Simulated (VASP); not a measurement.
Computed with LDA (Ceperley-Alder, Perdew-Zunger), VASP's LDA PAW potentials (set 64) (plane waves; VASP 6.6.1).

A VASP calculation is set up with these files.

File POSCAR:
```
HgTe
1.0
  6.4957849368   0.0000000000   0.0000000000
  0.0000000000   4.6106498322   0.0000000000
  0.0000000000   0.0000000000   4.5284798352
Hg Te
2 2
Cart
  0.0000000000   0.0000000000   0.0000000000
  3.2478924684   2.3053249161   2.2642399176
  1.6239462342   0.0000000000   2.2642399176
  4.8718387026   2.3053249161   0.0000000000
```

**INCAR**
```
ALGO = Normal
EDIFF = 1E-6
EDIFFG = -0.01
ENCUT = 500
IBRION = 2
ISIF = 3
ISMEAR = 1
LASPH = .TRUE.
LATTICE_CONSTRAINTS = .FALSE. .FALSE. .TRUE.
LCHARG = .FALSE.
LMAXMIX = 6
LREAL = .FALSE.
LWAVE = .FALSE.
NELM = 100
NSW = 30
PREC = Accurate
SIGMA = 0.1
SYSTEM = HgTe
```

**KPOINTS**
```
Automatic mesh
0
Gamma
5 7 7
0 0 0
```

POTCAR, in this order: Hg Te (LDA.64 set). Program: vasp_std.

What VASP printed:

File OUTCAR:
```
 ion  position               nearest neighbor table
   1  0.000  0.000  0.000-   3 2.79   3 2.79   4 2.82   4 2.82
   2  0.500  0.500  0.500-   4 2.79   4 2.79   3 2.82   3 2.82
   3  0.250  0.000  0.500-   1 2.79   1 2.79   2 2.82   2 2.82
   4  0.750  0.500  0.000-   2 2.79   2 2.79   1 2.82   1 2.82
  LATTYP: Found a simple orthorhombic cell.
 ALAT       =     4.5284798352
 B/A-ratio  =     1.0181451613
 C/A-ratio  =     1.4344294715
 Subroutine PRICEL returns following result:
  LATTYP: Found a body centered orthorhombic cell.
 ALAT       =     4.5284798352
 B/A-ratio  =     1.0181451613
 C/A-ratio  =     1.4344294715
 Subroutine GETGRP returns: Found  4 space group operations
The static configuration has the point symmetry C_2v.
The dynamic configuration has the point symmetry C_2v.
 Subroutine INISYM returns: Found  4 space group operations
 Subroutine IBZKPT returns following result:
 Found     48 irreducible k-points:

 Following reciprocal coordinates:
            Coordinates               Weight
  0.000000  0.000000  0.000000      1.000000
  0.200000  0.000000  0.000000      2.000000
  0.400000  0.000000  0.000000      2.000000
  0.000000  0.142857  0.000000      2.000000
  0.200000  0.142857  0.000000      4.000000
  0.400000  0.142857  0.000000      4.000000
  0.000000  0.285714  0.000000      2.000000
  0.200000  0.285714  0.000000      4.000000
  0.400000  0.285714  0.000000      4.000000
  0.000000  0.428571  0.000000      2.000000
  0.200000  0.428571  0.000000      4.000000
  0.400000  0.428571  0.000000      4.000000
  0.000000  0.000000  0.142857      2.000000
  0.200000  0.000000  0.142857      4.000000
  0.400000  0.000000  0.142857      4.000000
  0.000000  0.142857  0.142857      4.000000
  0.200000  0.142857  0.142857      8.000000
...
```

File OSZICAR:
```
       N       E                     dE             d eps       ncg     rms          rms(c)
DAV:   1     0.234416976761E+03    0.23442E+03   -0.15564E+04  2112   0.137E+03
DAV:   2     0.257837682453E+01   -0.23184E+03   -0.22556E+03  2346   0.316E+02
DAV:   3    -0.103429557252E+02   -0.12921E+02   -0.12806E+02  2490   0.739E+01
DAV:   4    -0.105203132894E+02   -0.17736E+00   -0.17726E+00  2652   0.809E+00
DAV:   5    -0.105220042157E+02   -0.16909E-02   -0.16908E-02  2556   0.826E-01    0.111E+01
DAV:   6    -0.100933420054E+02    0.42866E+00   -0.11521E+00  2298   0.126E+01    0.844E+00
DAV:   7    -0.100741322546E+02    0.19210E-01   -0.38118E-01  2220   0.374E+00    0.273E+00
DAV:   8    -0.100662649228E+02    0.78673E-02   -0.52647E-02  2268   0.247E+00    0.899E-01
DAV:   9    -0.100661566984E+02    0.10822E-03   -0.44014E-03  2406   0.689E-01    0.285E-01
DAV:  10    -0.100660110999E+02    0.14560E-03   -0.54588E-04  2402   0.231E-01    0.505E-02
DAV:  11    -0.100660134665E+02   -0.23665E-05   -0.23137E-04  2196   0.133E-01    0.522E-02
DAV:  12    -0.100660106426E+02    0.28239E-05   -0.13641E-05  2408   0.334E-02    0.451E-02
DAV:  13    -0.100660075863E+02    0.30563E-05   -0.11054E-05  2214   0.244E-02    0.193E-02
DAV:  14    -0.100660075850E+02    0.13183E-08   -0.20634E-06  1214   0.121E-02
   1 F= -.10066008E+02 E0= -.10065956E+02  d E =-.100660E+02
       N       E                     dE             d eps       ncg     rms          rms(c)
DAV:   1    -0.100693324448E+02   -0.33249E-02   -0.47748E-01  2118   0.447E+00    0.417E-01
DAV:   2    -0.100678018319E+02    0.15306E-02   -0.89779E-03  2418   0.897E-01    0.130E-01
DAV:   3    -0.100675119080E+02    0.28992E-03   -0.71245E-04  2268   0.209E-01    0.110E-01
DAV:   4    -0.100674363082E+02    0.75600E-04   -0.13704E-04  2316   0.821E-02    0.176E-02
DAV:   5    -0.100674313005E+02    0.50077E-05   -0.25139E-05  2370   0.491E-02    0.175E-02
DAV:   6    -0.100674312722E+02    0.28362E-07   -0.16871E-06  1328   0.994E-03
   2 F= -.10067431E+02 E0= -.10067380E+02  d E =-.142369E-02
       N       E                     dE             d eps       ncg     rms          rms(c)
DAV:   1    -0.100679908397E+02   -0.55954E-03   -0.10094E-01  2118   0.205E+00    0.190E-01
DAV:   2    -0.100676675818E+02    0.32326E-03   -0.18918E-03  2412   0.408E-01    0.589E-02
DAV:   3    -0.100676057078E+02    0.61874E-04   -0.15121E-04  2262   0.960E-02    0.498E-02
DAV:   4    -0.100675897699E+02    0.15938E-04   -0.29262E-05  2304   0.378E-02    0.804E-03
DAV:   5    -0.100675887479E+02    0.10220E-05   -0.52539E-06  2286   0.224E-02    0.807E-03
DAV:   6    -0.100675887426E+02    0.53733E-08   -0.35441E-07  1110   0.459E-03
   3 F= -.10067589E+02 E0= -.10067537E+02  d E =-.158116E-02
       N       E                     dE             d eps       ncg     rms          rms(c)
DAV:   1    -0.100701726506E+02   -0.25839E-02   -0.20664E-01  2154   0.310E+00    0.309E-01
DAV:   2    -0.100685140579E+02    0.16586E-02   -0.49069E-03  2418   0.768E-01    0.112E-01
DAV:   3    -0.100682529211E+02    0.26114E-03   -0.66139E-04  2244   0.190E-01    0.992E-02
DAV:   4    -0.100681915352E+02    0.61386E-04   -0.10964E-04  2412   0.790E-02    0.179E-02
DAV:   5    -0.100681834660E+02    0.80693E-05   -0.34930E-05  2352   0.593E-02    0.160E-02
DAV:   6    -0.100681836082E+02   -0.14225E-06   -0.29534E-06  1752   0.159E-02
   4 F= -.10068184E+02 E0= -.10068135E+02  d E =-.594866E-03
       N       E                     dE             d eps       ncg     rms          rms(c)
DAV:   1    -0.100737081638E+02   -0.55247E-02   -0.53752E-01  2154   0.500E+00    0.494E-01
DAV:   2    -0.100693772316E+02    0.43309E-02   -0.12766E-02  2412   0.124E+00    0.181E-01
DAV:   3    -0.100686936999E+02    0.68353E-03   -0.17319E-03  2262   0.306E-01    0.161E-01
DAV:   4    -0.100685327003E+02    0.16100E-03   -0.28814E-04  2400   0.129E-01    0.291E-02
DAV:   5    -0.100685113866E+02    0.21314E-04   -0.92178E-05  2370   0.964E-02    0.259E-02
DAV:   6    -0.100685117902E+02   -0.40356E-06   -0.80272E-06  2268   0.256E-02
   5 F= -.10068512E+02 E0= -.10068469E+02  d E =-.923048E-03
```

**OUTCAR**
```
------------------------ aborting loop because EDIFF is reached ----------------------------------------
  FORCE on cell =-STRESS in cart. coord.  units (eV):
  Direction    XX          YY          ZZ          XY          YZ          ZX
  --------------------------------------------------------------------------------------
  Total       -0.4774489     -0.7259560      0.0037447      0.0000000      0.0000000      0.0000000
  in kB       -5.6516669     -8.5932986      0.0443268      0.0000000      0.0000000      0.0000000
  external PRESSURE =      -4.7335462 kB  Pullay stress =       0.0000000 kB
  volume of cell :      135.35
      direct lattice vectors                 reciprocal lattice vectors
     6.495784937  0.000000000  0.000000000     0.153945983  0.000000000  0.000000000
     0.000000000  4.610649832  0.000000000     0.000000000  0.216889167  0.000000000
     0.000000000  0.000000000  4.519258491     0.000000000  0.000000000  0.221275238
 POSITION                                       TOTAL-FORCE (eV/Angst)
 -----------------------------------------------------------------------------------
      6.48139      0.00000      0.00000         0.001215     -0.000000      0.000000
      3.23349      2.30532      2.25963         0.001215      0.000000      0.000000
      1.63834      0.00000      2.25963        -0.001215     -0.000000      0.000000
      4.88624      2.30532      0.00000        -0.001215     -0.000000      0.000000
 -----------------------------------------------------------------------------------
    total drift:                                0.000456      0.000000     -0.000000
  FREE ENERGIE OF THE ION-ELECTRON SYSTEM (eV)
  ---------------------------------------------------
  free  energy   TOTEN  =       -10.0685117902 eV

  energy  without entropy=      -10.0683822269  energy(sigma->0) =      -10.06846860

 reached required accuracy - stopping structural energy minimisation
```
(Selected blocks of OUTCAR.)

**CONTCAR**
```
HgTe
   1.00000000000000
     6.4957849367999998    0.0000000000000000    0.0000000000000000
     0.0000000000000000    4.6106498322000000    0.0000000000000000
     0.0000000000000000    0.0000000000000000    4.5192584908130300
  Hg              Te
     2     2
Direct
     0.9977835131671898    0.0000000000000000    0.0000000000000000
     0.4977835131671898    0.5000000000000000    0.5000000000000000
     0.2522164868328102    0.0000000000000000    0.5000000000000000
     0.7522164868328102    0.5000000000000000    0.0000000000000000
```

The compound is HgTe in the zinc blende structure. This bulk cell, without vacuum, stands for a (110) film held at a nominal in-plane strain of +1 % and +1 %. The two fixed edges aren't in the ratio √2 of cubic zinc blende, so these strains count from a slightly non-cubic reference cell, and against a cubic crystal they differ between the two axes. Symmetry was kept, so distortions that lower it aren't found.
